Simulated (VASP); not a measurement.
Crystal: KRuO3.

```
CELL_PARAMETERS angstrom
3.94313 0.01516 -0.06532
0.01516 3.98984 0.00083
-0.13064 0.00167 7.67530
ATOMIC_POSITIONS crystal
K 0.02045 0.94768 0.02131
K 0.99211 0.95853 0.49958
Ru 0.50945 0.47915 0.26705
Ru 0.47773 0.50784 0.72846
O 0.49529 0.45212 0.99473
O 0.47568 0.50907 0.48924
O 0.96819 0.53639 0.24839
O 0.03219 0.51338 0.74930
O 0.46835 0.01020 0.25209
O 0.49827 0.00971 0.76156
```

The cell was built by a generator and needn't be a form met in nature.

```yaml
Program: VASP 6.6.1
Task: relaxation of cell and atoms
Functional: PBE
Potentials_or_basis: VASP PAW PBE potentials, release 64 (K_sv, Ru_pv, O)
Cutoff: 520 eV
k_mesh: 6 × 6 × 3
Occupations: gaussian, width 0.15 eV
Spin: no spin polarisation
```

At the start: pressure 8.6 GPa; volume 12.07 Å³/atom.

Task: Where does the relaxation end?

Result: Over 18 steps the energy falls by 175.6 meV/atom and the volume is 12.00 Å³/atom (-0.6 %); space group Pm-3m (No. 221, to 0.05 Å).

The path:
| step | energy change (eV) | largest force (eV/Å) | pressure (GPa) | volume (Å³) |
| --- | --- | --- | --- | --- |
| 1 | 0.0000 | 6.2557 | 8.56 | 120.72 |
| 2 | -0.8027 | 2.1442 | -10.02 | 132.28 |
| 3 | -1.1890 | 1.0723 | -5.79 | 127.04 |
| 4 | -1.4848 | 1.5929 | 0.66 | 120.70 |
| 5 | -1.4876 | 1.7665 | 1.45 | 120.05 |
| 6 | -1.6750 | 0.4343 | 2.07 | 118.68 |
| 7 | -1.6864 | 0.4010 | 2.65 | 118.21 |
| 8 | -1.7298 | 0.1981 | -1.48 | 121.22 |
| 9 | -1.7301 | 0.2037 | -1.21 | 120.99 |
| 10 | -1.7469 | 0.1500 | -0.38 | 120.32 |
| 11 | -1.7485 | 0.2498 | 0.05 | 120.00 |
| 12 | -1.7529 | 0.1103 | 0.32 | 119.79 |
| 13 | -1.7529 | 0.1074 | 0.32 | 119.79 |
| 14 | -1.7550 | 0.0595 | -0.16 | 120.17 |
| 15 | -1.7551 | 0.0522 | -0.34 | 120.27 |
| 16 | -1.7558 | 0.0568 | 0.08 | 119.96 |
| 17 | -1.7558 | 0.0526 | 0.02 | 120.01 |
| 18 | -1.7561 | 0.0251 | 0.10 | 119.98 |

Final structure:
```yaml
crystal:
  lattice:
    - [3.91530, -0.00022, 0.00069]
    - [-0.00012, 3.91455, -0.00059]
    - [-0.00022, -0.00008, 7.82835]
  atoms:
    - { symbol: K, position: [0.99408, 0.99237, 0.00100] }
    - { symbol: K, position: [0.99329, 0.99373, 0.50119] }
    - { symbol: Ru, position: [0.49295, 0.49212, 0.25125] }
    - { symbol: Ru, position: [0.49484, 0.49307, 0.75121] }
    - { symbol: O, position: [0.49410, 0.49214, 0.00117] }
    - { symbol: O, position: [0.49348, 0.49262, 0.50115] }
    - { symbol: O, position: [0.99255, 0.49154, 0.25115] }
    - { symbol: O, position: [0.99484, 0.49228, 0.75129] }
    - { symbol: O, position: [0.49181, 0.99175, 0.25115] }
    - { symbol: O, position: [0.49575, 0.99247, 0.75115] }
```

The PBE cell relaxation behind this (10 atoms in its input) took 8.8 min of wall time on 4 MPI ranks of AMD EPYC 7R13 (Zen 3). Command: `mpirun -np 4 vasp_std > vasp.out`. The host was shared with other jobs, which can slow a run.
